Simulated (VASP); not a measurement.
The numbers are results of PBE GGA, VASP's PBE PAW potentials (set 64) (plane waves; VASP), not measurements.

A VASP calculation is set up with these files.

File POSCAR:
```
MgH2(110) slab
1
    3.0091737703     0.0000000000     0.0000000000
    0.0000000000     6.3780134126     0.0000000000
    0.0000000000     0.0000000000    24.5336248684
H Mg
12 6
Direct
  1.0000000000   0.5000000000   0.3167686165
  0.0000000000   1.0000000000   0.4499843244
  0.5000000000   0.8128330876   0.3651037979
  0.5000000000   0.1871669124   0.3651037979
  1.0000000000   0.5000000000   0.4200649345
  1.0000000000   0.5000000000   0.5799350655
  0.5000000000   0.3008700560   0.5000000000
  0.5000000000   0.6991299440   0.5000000000
  1.0000000000   1.0000000000   0.5500156756
  0.5000000000   0.8128330876   0.6348962021
  0.5000000000   0.1871669124   0.6348962021
  0.0000000000   0.5000000000   0.6832313835
  1.0000000000   1.0000000000   0.3743216725
  0.5000000000   0.5000000000   0.3623159373
  1.0000000000   0.5000000000   0.5000000000
  0.5000000000   1.0000000000   0.5000000000
  0.0000000000   1.0000000000   0.6256783275
  0.5000000000   0.5000000000   0.6376840627
```

### INCAR
```
ALGO = Normal
DIPOL = 0.5 0.5 0.5
EDIFF = 1E-6
ENCUT = 400
GGA = PE
IDIPOL = 3
ISMEAR = 0
LASPH = .TRUE.
LCHARG = .FALSE.
LDIPOL = .TRUE.
LORBIT = 11
LREAL = Auto
LVHAR = .TRUE.
LWAVE = .FALSE.
NELM = 100
NELMIN = 4
PREC = Normal
SIGMA = 0.05
SYSTEM = MgH2(110) slab
```

File KPOINTS:
```
Automatic
0
Gamma
7 3 1
0 0 0
```

POTCAR, in this order: H Mg (PBE.64 set). Program: vasp_std. Read from the step before: WAVECAR.

Question: Estimate the energy per atom (σ→0).

Answer: 
```
Property                       Result
---------------------  --------------
energy per atom (σ→0)  -2.873 eV/atom
```

### OSZICAR
```
       N       E                     dE             d eps       ncg     rms          rms(c)
DAV:   1    -0.517226580530E+02   -0.51723E+02   -0.17580E-04   402   0.782E-02    0.828E-03
DAV:   2    -0.517226482425E+02    0.98105E-05   -0.44197E-05   416   0.344E-02    0.676E-03
DAV:   3    -0.517226358489E+02    0.12394E-04   -0.14869E-05   416   0.257E-02    0.147E-03
DAV:   4    -0.517226343248E+02    0.15241E-05   -0.96561E-06   446   0.157E-02    0.261E-03
DAV:   5    -0.517226350857E+02   -0.76087E-06   -0.21392E-06   400   0.743E-03
   1 F= -.51722635E+02 E0= -.51722635E+02  d E =-.197851E-13
```

The cell is a thin slab with vacuum, built from MgH2 (rutile): (110) face.
